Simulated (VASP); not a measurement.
Method: PBE GGA, VASP's PBE PAW potentials (set 64) (plane waves; VASP 6.6.1).

The input files of a VASP run:

KPOINTS:
```
Automatic mesh
0
Gamma
  7 5 4
0 0 0
```

**INCAR**
```
! general
SYSTEM   = FeS2
PREC     = Accurate
ENCUT    = 400   ! plane-wave cut-off (eV)
LREAL    = .FALSE.   ! projection in real space or not
LASPH    = .TRUE.   ! aspherical one-centre terms

! electronic loop
EDIFF    = 1E-8
NELM     = 100   ! most electronic steps
ALGO     = Normal   ! blocked Davidson
LMAXMIX  = 4

! smearing
ISMEAR   = 0   ! Gaussian
SIGMA    = 0.01

! functional
GGA      = PE   ! PBE

! output
LWAVE    = .FALSE.
LCHARG   = .FALSE.

! other
LEPSILON = .TRUE.
```

### POSCAR
```
FeS2
1
    3.3889145621     0.0000000000     0.0000000000
    0.0000000000     4.4372354314     0.0000000000
    0.0000000000     0.0000000000     5.4090604976
Fe S
2 4
Direct
  0.0000000000   0.0000000000  -0.0000000000
  0.5000000000   0.5000000000   0.5000000000
  0.0000000000   0.2052330499   0.3757499731
  0.5000000000   0.7052330499   0.1242500269
  0.5000000000   0.2947669501   0.8757499731
  0.0000000000   0.7947669501   0.6242500269
```

POTCAR, in this order: Fe S (PBE.64 set). Program: vasp_std.

What VASP printed:

### OUTCAR
```
 ion  position               nearest neighbor table
   1  0.000  0.000  0.000-   3 2.23   6 2.23   5 2.24   4 2.24   4 2.24   5 2.24
   2  0.500  0.500  0.500-   4 2.23   5 2.23   3 2.24   6 2.24   3 2.24   6 2.24
   3  0.000  0.205  0.376-   1 2.23   2 2.24   2 2.24   6 2.26
   4  0.500  0.705  0.124-   2 2.23   1 2.24   1 2.24   5 2.26
   5  0.500  0.295  0.876-   2 2.23   1 2.24   1 2.24   4 2.26
   6  0.000  0.795  0.624-   1 2.23   2 2.24   2 2.24   3 2.26
  LATTYP: Found a simple orthorhombic cell.
 ALAT       =     3.3889145621
 B/A-ratio  =     1.3093382409
 C/A-ratio  =     1.5961041208
 Subroutine PRICEL returns:
 Original cell was already a primitive cell.
 Subroutine GETGRP returns: Found  8 space group operations
The static configuration has the point symmetry C_2h.
 The point group associated with its full space group is D_2h.
The dynamic configuration has the point symmetry C_2h.
 Subroutine INISYM returns: Found  8 space group operations
 Subroutine IBZKPT returns following result:
 Found     36 irreducible k-points:

 Following reciprocal coordinates:
            Coordinates               Weight
  0.000000  0.000000  0.000000      1.000000
  0.142857  0.000000  0.000000      2.000000
  0.285714  0.000000  0.000000      2.000000
  0.428571  0.000000  0.000000      2.000000
  0.000000  0.200000  0.000000      2.000000
  0.142857  0.200000  0.000000      4.000000
  0.285714  0.200000  0.000000      4.000000
  0.428571  0.200000  0.000000      4.000000
  0.000000  0.400000  0.000000      2.000000
  0.142857  0.400000  0.000000      4.000000
  0.285714  0.400000  0.000000      4.000000
  0.428571  0.400000  0.000000      4.000000
  0.000000  0.000000  0.250000      2.000000
  0.142857  0.000000  0.250000      4.000000
  0.285714  0.000000  0.250000      4.000000
  0.428571  0.000000  0.250000      4.000000
  0.000000  0.200000  0.250000      4.000000
  0.142857  0.200000  0.250000      8.000000
  0.285714  0.200000  0.250000      8.000000
  0.428571  0.200000  0.250000      8.000000
  0.000000  0.400000  0.250000      4.000000
  0.142857  0.400000  0.250000      8.000000
  0.285714  0.400000  0.250000      8.000000
  0.428571  0.400000  0.250000      8.000000
  0.000000  0.000000  0.500000      1.000000
  0.142857  0.000000  0.500000      2.000000
  0.285714  0.000000  0.500000      2.000000
  0.428571  0.000000  0.500000      2.000000
  0.000000  0.200000  0.500000      2.000000
  0.142857  0.200000  0.500000      4.000000
  0.285714  0.200000  0.500000      4.000000
  0.428571  0.200000  0.500000      4.000000
  0.000000  0.400000  0.500000      2.000000
  0.142857  0.400000  0.500000      4.000000
  0.285714  0.400000  0.500000      4.000000
  0.428571  0.400000  0.500000      4.000000
 Subroutine IBZKPT_HF returns following result:
   k-points           NKPTS =     36   k-points in BZ     NKDIM =     36   number of bands    NBANDS=     24
   number of dos      NEDOS =    301   number of ions     NIONS =      6
   total plane-waves  NPLWV =  25920
   dimension x,y,z NGX =    24 NGY =   30 NGZ =   36
   dimension x,y,z NGXF=    48 NGYF=   60 NGZF=   72
   ions per type =               2   4
   PREC   = accura    normal or accurate (medium, high low for compatibility)
   ISTART =      0    job   : 0-new  1-cont  2-samecut
   ICHARG =      2    charge: 1-file 2-atom 10-const
   ISPIN  =      1    spin polarized calculation?
   LNONCOLLINEAR =      F non collinear calculations
   LSORBIT =      F    spin-orbit coupling
   INIWAV =      1    electr: 0-lowe 1-rand  2-diag
   ENCUT  =  400.0 eV  29.40 Ry    5.42 a.u.   5.53  7.24  8.82*2*pi/ulx,y,z
   NELM   =    100;   NELMIN=  2; NELMDL= -5     # of ELM steps
...
```

File OUTCAR:
```


 HEAD OF MICROSCOPIC STATIC DIELECTRIC TENSOR (INDEPENDENT PARTICLE, excluding Hartree and local field effects)
 ------------------------------------------------------
          18.942210     0.000000     0.000000
           0.000000    22.556998     0.000000
           0.000000     0.000000    20.654816
 ------------------------------------------------------

 MACROSCOPIC STATIC DIELECTRIC TENSOR (including local field effects in DFT)
 ------------------------------------------------------
          18.630227     0.000000     0.000000
           0.000000    22.084418    -0.000000
           0.000000    -0.000000    20.242469
 ------------------------------------------------------

 PIEZOELECTRIC TENSOR (including local field effects)  for field in x, y, z        (e  Angst)
          XX          YY          ZZ          XY          YZ          ZX
  --------------------------------------------------------------------------------
  x     0.00000     0.00000     0.00000     0.00000     0.00000     0.00000
  y     0.00000     0.00000     0.00000     0.00000     0.00000     0.00000
  z     0.00000     0.00000     0.00000     0.00000     0.00000     0.00000

 PIEZOELECTRIC TENSOR (including local field effects)  for field in x, y, z        (C/m^2)
          XX          YY          ZZ          XY          YZ          ZX
  --------------------------------------------------------------------------------
  x     0.00000     0.00000     0.00000     0.00000     0.00000     0.00000
  y     0.00000     0.00000     0.00000     0.00000     0.00000     0.00000
  z     0.00000     0.00000     0.00000     0.00000     0.00000     0.00000

 BORN EFFECTIVE CHARGES (including local field effects) (in |e|, cummulative output)
 ---------------------------------------------------------------------------------
 ion    1
    1    -3.63809     0.00000     0.00000
    2     0.00000    -4.50124    -0.67613
    3     0.00000    -0.64620    -5.09241
 ion    2
    1    -3.63809     0.00000     0.00000
    2     0.00000    -4.50124     0.67613
    3     0.00000     0.64620    -5.09241
 ion    3
    1     1.81904     0.00000     0.00000
    2     0.00000     2.25062    -0.33347
    3     0.00000    -0.37579     2.54620
 ion    4
    1     1.81904     0.00000     0.00000
    2     0.00000     2.25062     0.33347
    3     0.00000     0.37579     2.54620
 ion    5
    1     1.81904     0.00000     0.00000
    2     0.00000     2.25062     0.33347
    3     0.00000     0.37579     2.54620
 ion    6
    1     1.81904     0.00000     0.00000
    2     0.00000     2.25062    -0.33347
    3     0.00000    -0.37579     2.54620
```
(Selected blocks of OUTCAR.)

The dielectric response may not be converged in the k-mesh; for small gaps it tends to come out too large. Tensors are in the Cartesian frame of the cell as typed.

The compound is FeS2 in the marcasite structure. It was relaxed first. The run is not spin-polarised, so no magnetic state was tried.
